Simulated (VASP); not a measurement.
Calculation: RPBE GGA, VASP's PBE PAW potentials (set 64) (plane waves; VASP 6.6.1). For the first row: Settings: 520 eV cut-off, 12×12×7 Γ-centred mesh, first-order Methfessel-Paxton smearing of 0.10 eV, potentials Tl_d.

```csv
system,energy (eV/atom)
Tl (hcp),-1.8398
Tl atom,-0.2305
```

Atoms are spin-polarised in a large box without symmetry, with the spin fixed by Hund's rule, and may not be in the lowest state of each functional; no zero-point energy is added.  Spin-orbit coupling is left out, which shifts such energies by up to tenths of an eV for the heavy elements here.

Without spin-orbit coupling, the RPBE cohesive energy of Tl is -0.2305 − (-1.8398) = 1.609 eV/atom. Measured: 1.880 eV/atom at 0 K (as given by Kittel, Introduction to Solid State Physics (2005); 0 K, 1 atm; zero-point vibration energy not added).

The solid is elemental Tl in the hcp structure.
